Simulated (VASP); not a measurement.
VASP runs on P (atoms displaced from the space group 64 structure) share one base input (PBE GGA, plane waves, VASP's PBE PAW potentials (set 64)) and change the settings named in each case.

### INCAR
```
SYSTEM  =  P
PREC  =  Accurate; ENCUT  =  400; LREAL  =  .False.
LASPH  =  .True.
EDIFF  =  1E-6; NELM  =  100; ALGO  =  Normal
ISMEAR  =  0; SIGMA  =  0.05
GGA  =  PE
ISIF  =  2
LWAVE  =  .False.; LCHARG  =  .False.
```

File KPOINTS:
```
Automatic mesh
0
Gamma
6 6 5
0 0 0
```

**POSCAR**
```
P
10.6273660
  0.1577137740  -0.5000000000   0.0000000000
  0.1577137740   0.5000000000   0.0000000000
  0.0000000000   0.0000000000   0.4200083069
P
4
Cartesian
  0.1577137740   0.3983000000   0.3861556373
  0.1577137740   0.1017000000   0.1761514839
  0.1577137740  -0.1017000000   0.2438568230
  0.1607828841  -0.3983000000   0.0338526695
```

POTCAR, in this order: P (PBE.64 set). Program: vasp_std.

| change | E(σ→0) (eV/atom) | pressure (GPa) | largest force (eV/Å) | −TS (eV) | irreducible k-points |
|---|---|---|---|---|---|
| base run | -5.3637 | -1.47 | 0.456 | -0.0001 | 92 |
| KPOINTS 1×1×1 Γ-centred mesh | -4.2775 | 7.46 | 2.862 | 0.0000 | 1 |
| KPOINTS 2×2×2 Γ-centred mesh | -5.0779 | 0.26 | 0.630 | -0.0009 | 8 |
| KPOINTS 5×5×4 Γ-centred mesh | ___ | ___ | ___ | 0.0000 | 51 |
| KPOINTS 8×8×7 Γ-centred mesh | -5.3658 | -1.47 | 0.450 | 0.0000 | 226 |
| KPOINTS 10×10×8 Γ-centred mesh | -5.3660 | -1.47 | 0.451 | 0.0000 | 404 |
| KPOINTS 11×11×9 Γ-centred mesh | -5.3660 | ___ | 0.450 | -0.0001 | 545 |

Problem. Complete the blanks.

Solution. 
- KPOINTS 5×5×4 Γ-centred mesh, E(σ→0) (eV/atom): -5.3595
- KPOINTS 5×5×4 Γ-centred mesh, pressure (GPa): -1.30
- KPOINTS 5×5×4 Γ-centred mesh, largest force (eV/Å): 0.454
- KPOINTS 11×11×9 Γ-centred mesh, pressure (GPa): -1.48

Left out are runs that ran out of time, are held back, or changed the cell or the kind of run, fixed moments of cells without a moment, rows past the twelfth, gaps on odd meshes, pressures of charged cells and columns that move by less than the noise.

The compound is P in the black structure. The cell was not relaxed at this level, it is distorted from the ideal structure.
